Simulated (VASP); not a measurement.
OSZICAR of a VASP run on AgCl (rock salt):

OSZICAR:
```
       N       E                     dE             d eps       ncg     rms          rms(c)
DAV:   1     0.102784419155E+03    0.10278E+03   -0.88884E+03   934   0.125E+03
DAV:   2    -0.311072751491E+01   -0.10590E+03   -0.99394E+02  1110   0.265E+02
DAV:   3    -0.681777141701E+01   -0.37070E+01   -0.36993E+01  1030   0.534E+01
DAV:   4    -0.684406046658E+01   -0.26289E-01   -0.26287E-01  1075   0.507E+00
DAV:   5    -0.684439836642E+01   -0.33790E-03   -0.33790E-03  1045   0.558E-01    0.120E+01
DAV:   6    -0.669192448107E+01    0.15247E+00   -0.33644E-01   995   0.874E+00    0.773E+00
DAV:   7    -0.668352160302E+01    0.84029E-02   -0.82101E-02   920   0.238E+00    0.238E+00
DAV:   8    -0.668127486884E+01    0.22467E-02   -0.37300E-03  1005   0.711E-01    0.284E-01
DAV:   9    -0.668115692934E+01    0.11794E-03   -0.77693E-04  1010   0.297E-01    0.439E-02
DAV:  10    -0.668115915408E+01   -0.22247E-05   -0.78738E-06  1030   0.362E-02    0.198E-02
DAV:  11    -0.668116015432E+01   -0.10002E-05   -0.14062E-06   673   0.128E-02    0.490E-03
DAV:  12    -0.668116011441E+01    0.39912E-07   -0.21560E-07   505   0.660E-03
   1 F= -.23815029E+01 E0= -.23815029E+01  d E =-.238150E+01
       N       E                     dE             d eps       ncg     rms          rms(c)
DAV:   1    -0.107463785509E+02   -0.40652E+01   -0.79345E+01   910   0.101E+02    0.211E+01
DAV:   2    -0.627542184119E+01    0.44710E+01   -0.17673E+01   910   0.489E+01    0.557E+00
DAV:   3    -0.602485744601E+01    0.25056E+00   -0.50873E-01   940   0.948E+00    0.297E+00
DAV:   4    -0.599483719277E+01    0.30020E-01   -0.14391E-01   995   0.298E+00    0.153E+00
DAV:   5    -0.599171463404E+01    0.31226E-02   -0.46742E-03  1040   0.844E-01    0.700E-01
DAV:   6    -0.599132504116E+01    0.38959E-03   -0.22897E-03  1025   0.410E-01    0.600E-02
DAV:   7    -0.599131544619E+01    0.95950E-05   -0.28385E-05  1050   0.469E-02    0.292E-02
DAV:   8    -0.599131937692E+01   -0.39307E-05   -0.33861E-06  1010   0.163E-02    0.114E-02
DAV:   9    -0.599131912274E+01    0.25418E-06   -0.49942E-07   495   0.695E-03
   2 F= -.23268403E+01 E0= -.23268403E+01  d E =0.546627E-01
       N       E                     dE             d eps       ncg     rms          rms(c)
DAV:   1    -0.776836760589E+01   -0.17770E+01   -0.24492E+01   910   0.580E+01    0.842E+00
DAV:   2    -0.657948317965E+01    0.11889E+01   -0.28756E+00   910   0.246E+01    0.427E+00
DAV:   3    -0.647880212208E+01    0.10068E+00   -0.26693E-01   955   0.512E+00    0.274E+00
DAV:   4    -0.646874469723E+01    0.10057E-01   -0.17932E-02   985   0.148E+00    0.663E-01
DAV:   5    -0.646775175497E+01    0.99294E-03   -0.34815E-03  1065   0.955E-01    0.223E-01
DAV:   6    -0.646772433108E+01    0.27424E-04   -0.68530E-04   935   0.232E-01    0.263E-02
DAV:   7    -0.646772061949E+01    0.37116E-05   -0.21242E-05  1055   0.668E-02    0.157E-02
DAV:   8    -0.646772163723E+01   -0.10177E-05   -0.24927E-06   799   0.236E-02    0.432E-03
DAV:   9    -0.646772150030E+01    0.13693E-06   -0.54255E-07   455   0.136E-02
   3 F= -.24610221E+01 E0= -.24610221E+01  d E =-.795192E-01
       N       E                     dE             d eps       ncg     rms          rms(c)
DAV:   1    -0.646238418399E+01    0.53375E-02   -0.63621E-03   910   0.919E-01    0.137E-01
DAV:   2    -0.646205893400E+01    0.32525E-03   -0.90048E-04   910   0.396E-01    0.564E-02
DAV:   3    -0.646203585646E+01    0.23078E-04   -0.55601E-05   940   0.613E-02    0.341E-02
DAV:   4    -0.646203352362E+01    0.23328E-05   -0.36682E-06   987   0.158E-02    0.110E-02
DAV:   5    -0.646203331874E+01    0.20488E-06   -0.37126E-07   455   0.116E-02
   4 F= -.24610531E+01 E0= -.24610531E+01  d E =-.795501E-01
```

Q: Which electronic solver shows in the log?

A: It is blocked Davidson (ALGO = Normal, or the opening steps of other solvers). The INCAR had ALGO = Normal.

Q: Can the final energy be trusted as converged?

A: Self-consistency was reached. It stopped with EDIFF = 1E-6, NELM = 100, NSW = 40 and EDIFFG = -0.02 after 4 ionic steps (LDA (Ceperley-Alder, Perdew-Zunger), plane waves, VASP's LDA PAW potentials (set 64)). Energy and stress use the plane-wave basis of the starting cell.

The compound is AgCl in the rock salt structure. This run relaxes it under an external pressure of 20 GPa. Symmetry was kept, so distortions that lower it aren't found.
